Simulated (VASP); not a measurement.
Set up this calculation in VASP 6.6.1, as the native input.

```yaml
Task: single point
Functional: PBE
Potentials_or_basis: VASP PAW PBE potentials, release 64 (Cl, F, Mn_pv)
Cutoff: 520 eV
k_mesh: 5 × 5 × 3
Occupations: fermi-dirac, width 0.1 eV
Spin: no spin polarisation
Dipole_correction: no
Further_INCAR_settings: ALGO = Normal; EDIFF = 1e-06; NBANDS = 36
```

The structure of MnClF lies in POSCAR:

```
MnClF
1.0
    3.9132309500      0.0000000000      0.0000000000
    0.0000000000      3.9132309500      0.0000000000
    0.0000000000      0.0000000000      6.4230941200
Cl F Mn
2 2 2
Direct
    0.2500000000      0.2500000000      0.6491000000
    0.7500000000      0.7500000000      0.3509000000
    0.7500000000      0.2500000000      0.0000000000
    0.2500000000      0.7500000000      0.0000000000
    0.2500000000      0.2500000000      0.2044500000
    0.7500000000      0.7500000000      0.7955500000
```

The cell was built by a generator and needn't be a form met in nature.

One way to write it, as run:

INCAR

```
SYSTEM = MnClF
PREC     = Accurate       ! precision mode
ENCUT    = 520            ! plane-wave cutoff, eV
EDIFF    = 1E-6           ! SCF threshold, eV
ISMEAR   = -1             ! smearing method
SIGMA    = 0.1            ! smearing width, eV
LREAL    = .FALSE.        ! projectors in reciprocal space
LASPH    = .TRUE.         ! aspherical terms in the spheres
NELM     = 100            ! most SCF steps
ALGO     = Normal         ! electronic algorithm
ISIF     = 2              ! what is computed and relaxed
LWAVE    = .FALSE.        ! write WAVECAR
LCHARG   = .FALSE.        ! write CHGCAR
GGA      = PE             ! functional
NBANDS   = 36             ! bands
```

KPOINTS

```
regular mesh
0
G
  5 5 3
  0 0 0
```

Potentials or basis: VASP PAW PBE potentials, release 64 (Cl, F, Mn_pv).

Command:

```console
$ cat potpaw_PBE.64/Cl/POTCAR potpaw_PBE.64/F/POTCAR potpaw_PBE.64/Mn_pv/POTCAR > POTCAR
$ mpirun -np 1 vasp_std > vasp.out
```

Results of the run:

```json
{
  "Pressure": "-12.3 GPa",
  "Largest force": "0.417 eV/Å",
  "Band gap on the k mesh": "none (metal or under the smearing width)"
}
```

Caveat: the run has no spin polarisation; semilocal functionals often make such compounds metallic where correlation or magnetic order opens a gap, which also shifts bond lengths.

Run time: 39 s on 1 thread of AMD EPYC 7R13 Processor (Zen 3), with other jobs on the host, peak memory 0.18 GiB.
